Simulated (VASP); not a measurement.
# CrGe (zincblende type) (F-43m) in VASP: single point with PBEsol

Aim: the single point of CrGe (zincblende type) with PBEsol.

All numbers are computed with VASP 6.6.1; they aren't measurements. Logs are shortened: lines on timing, memory, paths and dates and some standing lists are left out, and cuts for length are marked.

## (1) The cell of the first run

It takes space group F-43m (No. 216, cubic). Conventional cell: a = 5.498 Å, b = 5.498 Å, c = 5.498 Å, α = 90.00°, β = 90.00°, γ = 90.00°. Within 3.1 Å of Cr (site symmetry -43m) lie 4 Ge at 2.38 Å. Ge (site symmetry -43m) has 4 Cr at 2.38 Å within 3.1 Å.

## (2) Single point, PBEsol, collinear spin, ferromagnetic start (20.78 Å³/atom)

Input file POSCAR:

```
CrGe
1.0
    0.0000000000      2.7490810993      2.7490810993
    2.7490810993      0.0000000000      2.7490810993
    2.7490810993      2.7490810993      0.0000000000
Cr Ge
1 1
Direct
    0.0000000000      0.0000000000      0.0000000000
    0.2500000000      0.2500000000      0.2500000000
```

Input file INCAR.step1:

```
SYSTEM = CrGe
PREC = Accurate ; ENCUT = 520
EDIFF = 1E-7 ; ISMEAR = -1
SIGMA = 0.05 ; LREAL = .False.
LASPH = .True. ; NELM = 150
ALGO = Normal ; ISIF = 2
LWAVE = .False. ; LCHARG = .True.
ISPIN = 2 ; MAGMOM = 2 0
LMAXMIX = 4 ; GGA = PS
NBANDS = 24
```

Input file KPOINTS.step1:

```
Automatic mesh
0
Gamma
  12 12 12
  0 0 0
```

Input file INCAR.step2:

```
SYSTEM = CrGe
PREC = Accurate ; ENCUT = 520
EDIFF = 1E-7 ; ISMEAR = -5
SIGMA = 0.05 ; LREAL = .False.
LASPH = .True. ; NELM = 150
ALGO = Normal ; ISIF = 2
LWAVE = .False. ; LCHARG = .False.
ISPIN = 2 ; MAGMOM = 2 0
LORBIT = 11 ; LMAXMIX = 4
GGA = PS ; NBANDS = 24
NEDOS = 1001 ; ICHARG = 11
```

Input file KPOINTS.step2:

```
Automatic mesh
0
Gamma
  18 18 18
  0 0 0
```

Potentials or basis: VASP PAW PBE potentials, release 64 (Cr_pv, Ge_d).

Launch:

```sh
$ cat potpaw_PBE.64/Cr_pv/POTCAR potpaw_PBE.64/Ge_d/POTCAR > POTCAR
$ cp INCAR.step1 INCAR
$ cp KPOINTS.step1 KPOINTS
$ mpirun -np 1 vasp_std > vasp.out
$ cp INCAR.step2 INCAR
$ cp KPOINTS.step2 KPOINTS
$ mpirun -np 1 vasp_std > vasp.out
```

OUTCAR:

```text
SYSTEM = CrGe
   PREC = Accurate
   ENCUT = 520
   EDIFF = 1E-7
   ISMEAR = -5
   LREAL = .False.
   LASPH = .True.
   NELM = 150
   ISIF = 2
   ISPIN = 2
   LORBIT = 11
   GGA = PS
   ICHARG = 11

 ion  position               nearest neighbor table
   1  0.000  0.000  0.000-   2 2.38   2 2.38   2 2.38   2 2.38
   2  0.250  0.250  0.250-   1 2.38   1 2.38   1 2.38   1 2.38

  LATTYP: Found a face centered cubic cell.
 ALAT       =     5.4981621986

  Lattice vectors:

 A1 = (   0.0000000000,   2.7490810993,   2.7490810993)
 A2 = (   2.7490810993,   0.0000000000,   2.7490810993)
 A3 = (   2.7490810993,   2.7490810993,   0.0000000000)

Analysis of symmetry for initial positions (statically):
=====================================================================
 Subroutine PRICEL returns:
 Original cell was already a primitive cell.

 Routine SETGRP: Setting up the symmetry group for a
 face centered cubic supercell.

 Subroutine GETGRP returns: Found 24 space group operations
 (whereof 24 operations were pure point group operations)
 out of a pool of 48 trial point group operations.

The static configuration has the point symmetry T_d .

Analysis of symmetry for dynamics (positions and initial velocities):
=====================================================================
 Subroutine PRICEL returns:
 Original cell was already a primitive cell.

 Routine SETGRP: Setting up the symmetry group for a
 face centered cubic supercell.

 Subroutine GETGRP returns: Found 24 space group operations
 (whereof 24 operations were pure point group operations)
 out of a pool of 48 trial point group operations.

The dynamic configuration has the point symmetry T_d .

Analysis of structural, dynamic, and magnetic symmetry:
=====================================================================
 Subroutine PRICEL returns:
 Original cell was already a primitive cell.

 Routine SETGRP: Setting up the symmetry group for a
 face centered cubic supercell.

 Subroutine GETGRP returns: Found 24 space group operations
 (whereof 24 operations were pure point group operations)
 out of a pool of 48 trial point group operations.

The overall configuration has the point symmetry T_d .

 Subroutine INISYM returns: Found 24 space group operations
 (whereof 24 operations are pure point group operations),
 and found     1 'primitive' translations

----------------------------------------------------------------------------------------

                                     Primitive cell

  volume of cell :      41.5521

  direct lattice vectors                    reciprocal lattice vectors
     0.000000000  2.749081099  2.749081099    -0.181878956  0.181878956  0.181878956
     2.749081099  0.000000000  2.749081099     0.181878956 -0.181878956  0.181878956
     2.749081099  2.749081099  0.000000000     0.181878956  0.181878956 -0.181878956

  length of vectors
     3.887787775  3.887787775  3.887787775     0.315023592  0.315023592  0.315023592

  position of ions in fractional coordinates (direct lattice)
     0.000000000  0.000000000  0.000000000
     0.250000000  0.250000000  0.250000000

  ion indices of the primitive-cell ions
   primitive index   ion index
                 1           1
                 2           2

----------------------------------------------------------------------------------------

 KPOINTS: Automatic mesh

Automatic generation of k-mesh.
 Grid dimensions read from file:
 generate k-points for:   18   18   18

 Generating k-lattice:

  Cartesian coordinates                     Fractional coordinates (reciprocal lattice)
    -0.010104386  0.010104386  0.010104386     0.055555556  0.000000000  0.000000000
     0.010104386 -0.010104386  0.010104386     0.000000000  0.055555556  0.000000000
     0.010104386  0.010104386 -0.010104386     0.000000000  0.000000000  0.055555556

  Length of vectors
     0.017501311  0.017501311  0.017501311

  Shift w.r.t. Gamma in fractional coordinates (k-lattice)
     0.000000000  0.000000000  0.000000000

 TETIRR: Found    806 inequivalent tetrahedra from    34992

 Subroutine IBZKPT returns following result:
 ===========================================

 Found    195 irreducible k-points:

 Following reciprocal coordinates:
            Coordinates               Weight
  0.000000  0.000000  0.000000      1.000000
  0.055556  0.000000  0.000000      8.000000
  0.111111  0.000000  0.000000      8.000000
  0.166667  0.000000  0.000000      8.000000
  0.222222  0.000000  0.000000      8.000000
  0.277778  0.000000  0.000000      8.000000
[... 16 lines left out ...]
 -0.277778  0.055556  0.000000     24.000000
 -0.222222  0.055556  0.000000     24.000000
 [... further k-points ...]
   k-points           NKPTS =    195   k-points in BZ     NKDIM =    195   number of bands    NBANDS=     24
   number of dos      NEDOS =   1001   number of ions     NIONS =      2
   total plane-waves  NPLWV =  27000
   dimension x,y,z NGX =    30 NGY =   30 NGZ =   30
   dimension x,y,z NGXF=    60 NGYF=   60 NGZF=   60
   ions per type =               1   1
   NGX,Y,Z   is equivalent  to a cutoff of  12.83, 12.83, 12.83 a.u.
   NGXF,Y,Z  is equivalent  to a cutoff of  25.66, 25.66, 25.66 a.u.
 SYSTEM =  CrGe
   PREC   = accura    normal or accurate (medium, high low for compatibility)
   ISTART =      0    job   : 0-new  1-cont  2-samecut
   ICHARG =     11    charge: 1-file 2-atom 10-const
   ISPIN  =      2    spin polarized calculation?
   LNONCOLLINEAR =      F non collinear calculations
   LSORBIT =      F    spin-orbit coupling
   LASPH  =      T    aspherical Exc in radial PAW
   ENCUT  =  520.0 eV  38.22 Ry    6.18 a.u.   7.23  7.23  7.23*2*pi/ulx,y,z
   NELM   =    150;   NELMIN=  2; NELMDL=  0     # of ELM steps
   EDIFF  = 0.1E-06   stopping-criterion for ELM
   LREAL  =      F    real-space projection
   EDIFFG = 0.1E-05   stopping-criterion for IOM
   NSW    =      0    number of steps for IOM
   IBRION =     -1    ionic relax: 0-MD 1-quasi-New 2-CG
   NFREE  =      0    steps in history (QN), initial steepest desc. (CG)
   ISIF   =      2    stress and relaxation
   ISYM   =      2    0-nonsym 1-usesym 2-fastsym
   POTIM  = 0.5000    time-step for ionic-motion
   TEBEG  =    0.0;   TEEND  =   0.0 temperature during run
   PSTRESS=    0.0 pullay stress
   NELECT =      26.0000    total number of electrons
   NUPDOWN=      -1.0000    fix difference up-down
   EMIN   =  10.00;   EMAX   =-10.00  energy-range for DOS
   EFERMI =   0.00;   METHOD = LEGACY
   ISMEAR =    -5;   SIGMA  =   0.05  broadening in eV -4-tet -1-fermi 0-gaus
   EFERMI_NEDOS =   21; number of points for ismear=-14 and -15
   IALGO  =     38    algorithm
   IMIX   =      4    mixing-type and parameters
     AMIX     =   0.40;   BMIX     =  1.00
     AMIX_MAG =   1.60;   BMIX_MAG =  1.00
  volume/ion in A,a.u.               =      20.78       140.20
  Fermi-wavevector in a.u.,A,eV,Ry     =   1.400238  2.646065 26.676471  1.960665
  Thomas-Fermi vector in A             =   2.523218
   LORBIT       =     11    0 simple, 1 ext, 2 COOP (PROOUT), +10 PAW based schemes
   GGA     = PS    functional components
   LHFCALC =     F    Hartree Fock is set to
   AEXX    =    0.0000 exact exchange contribution
   IVDW    =     0    specifies the selected vdW correction
   LEPSILON=     F    determine dielectric tensor
   LRPA    =     F    only Hartree local field effects (RPA)
 spin polarized calculation
 Fermi weights with tetrahedron method with Bloechl corrections
  energy-cutoff  :      520.00
  volume of cell :       41.55
 maximum number of plane-waves:      1139
 NGX is ok and might be reduce to    30

 number of electron      25.9999980 magnetization       2.0547275

 Free energy of the ion-electron system (eV)
  ---------------------------------------------------
  ext. energy  EPLUGINS =         0.00000000
  ---------------------------------------------------
  free energy    TOTEN  =       -13.02376522 eV

  energy without entropy =      -13.02376522  energy(sigma->0) =      -13.02376522

 E-fermi :   4.1481     XC(G=0): -10.4555

 val. band max:        4.1923309973   @ k =   0.5000   0.5000   0.0000
 cond. band min:       4.1686021077   @ k =   0.5000   0.4444   0.0000
 fundamental gap:     -0.0237288896
 Fermi energy:         4.1481177171

 spin component 1

 k-point     1 :       0.0000    0.0000    0.0000
  band No.  band energies     occupation
      1     -39.0587      1.00000
      2     -39.0587      1.00000
      3     -39.0587      1.00000
      4     -18.9691      1.00000
      5     -18.9691      1.00000
      6     -18.9691      1.00000
[... 16 lines left out ...]
     23      17.3131      0.00000
     24      17.9901      0.00000
[... 598 lines left out ...]
      2     -39.0596      1.00000
      3     -39.0592      1.00000
      4     -18.9717      1.00000
      5     -18.9688      1.00000
      6     -18.9685      1.00000
[... 16 lines left out ...]
     23      16.2702      0.00000
     24      17.2631      0.00000

 [... further k-points ...]

 spin component 2

 k-point     1 :       0.0000    0.0000    0.0000
  band No.  band energies     occupation
      1     -36.7713      1.00000
      2     -36.7713      1.00000
      3     -36.7713      1.00000
      4     -19.0086      1.00000
      5     -19.0086      1.00000
      6     -19.0086      1.00000
[... 16 lines left out ...]
     23      17.3418      0.00000
     24      18.2142      0.00000
[... 598 lines left out ...]
      2     -36.7723      1.00000
      3     -36.7719      1.00000
      4     -19.0116      1.00000
      5     -19.0085      1.00000
      6     -19.0081      1.00000
[... 16 lines left out ...]
     23      16.6072      0.00000
     24      17.6241      0.00000

 [... further k-points ...]

------------------------ aborting loop because EDIFF is reached ----------------------------------------

  FORCE on cell =-STRESS in cart. coord.  units (eV):
  Direction    XX          YY          ZZ          XY          YZ          ZX
  --------------------------------------------------------------------------------------
  -------------------------------------------------------------------------------------
  Total       -0.2794802     -0.2794802     -0.2794802     -0.0000000      0.0000000     -0.0000000
  in kB      -10.7762830    -10.7762830    -10.7762830     -0.0000000      0.0000000     -0.0000000
  external PRESSURE =     -10.7762830 kB  Pullay stress =       0.0000000 kB

 VOLUME and BASIS-vectors are now :
 -----------------------------------------------------------------------------
  energy-cutoff  :      520.00
  volume of cell :       41.55
      direct lattice vectors                 reciprocal lattice vectors
     0.000000000  2.749081099  2.749081099    -0.181878956  0.181878956  0.181878956
     2.749081099  0.000000000  2.749081099     0.181878956 -0.181878956  0.181878956
     2.749081099  2.749081099  0.000000000     0.181878956  0.181878956 -0.181878956

 POSITION                                       TOTAL-FORCE (eV/Angst)
 -----------------------------------------------------------------------------------
      0.00000      0.00000      0.00000        -0.000000     -0.000000     -0.000000
      1.37454      1.37454      1.37454         0.000000      0.000000      0.000000
 -----------------------------------------------------------------------------------
    total drift:                               -0.000000     -0.000000     -0.000000

  FREE ENERGIE OF THE ION-ELECTRON SYSTEM (eV)
  ---------------------------------------------------
  free  energy   TOTEN  =       -13.0237652219 eV

  energy  without entropy=      -13.0237652219  energy(sigma->0) =      -13.02376522

 total charge

# of ion       s       p       d       tot
------------------------------------------
    1        0.316   6.201   4.222  10.739
    2        1.181   1.349  10.009  12.539
--------------------------------------------------
tot          1.497   7.550  14.231  23.278

 magnetization (x)

# of ion       s       p       d       tot
------------------------------------------
    1        0.005  -0.023   2.268   2.249
    2       -0.029  -0.228   0.034  -0.224
--------------------------------------------------
tot         -0.025  -0.252   2.302   2.025
```

Run time: 3.1 min. Hardware: 1 thread of AMD EPYC 9R45 (Zen 5), shared host; peak memory 0.37 GiB.

Results:

* Net moment: 2.05 μB per cell
* Site moments: Cr +2.25; Ge -0.22 μB
* Valence electrons inside the program's atomic spheres: Cr 10.74; Ge 12.54

Levels at points of the mesh, in eV from the Fermi level:
Spin up:
| k point | band 11 | band 12 | band 13 | band 14 | band 15 | band 16 | band 17 | band 18 |
| --- | --- | --- | --- | --- | --- | --- | --- | --- |
| (0.00, 0.00, 0.00) | -1.84 | -1.84 | -0.62 | -0.62 | 6.17 | 6.20 | 6.20 | 6.20 |
| (0.50, 0.00, 0.00) | -1.66 | -1.66 | -0.40 | -0.40 | 0.08 | 4.03 | 4.03 | 6.84 |
| (0.50, 0.50, 0.00) | -0.80 | -0.80 | -0.80 | -0.37 | 0.30 | 1.33 | 1.33 | 5.85 |
Spin down:
| k point | band 8 | band 9 | band 10 | band 11 | band 12 | band 13 | band 14 | band 15 | band 16 | band 17 |
| --- | --- | --- | --- | --- | --- | --- | --- | --- | --- | --- |
| (0.00, 0.00, 0.00) | -23.14 | -9.39 | -0.78 | -0.78 | -0.78 | 1.63 | 1.63 | 6.23 | 6.80 | 6.80 |
| (0.50, 0.00, 0.00) | -23.14 | -7.71 | -3.11 | -0.49 | -0.49 | 1.71 | 1.74 | 1.74 | 4.61 | 4.61 |
| (0.50, 0.50, 0.00) | -23.13 | -7.11 | -2.98 | 0.04 | 0.04 | 0.34 | 2.01 | 2.10 | 2.26 | 2.26 |

Caveat: an empty level that is flat over the whole mesh marks a ghost state of the potentials, not a band; the PAW data sets were made with another functional, which shifts forces and pressure a little.
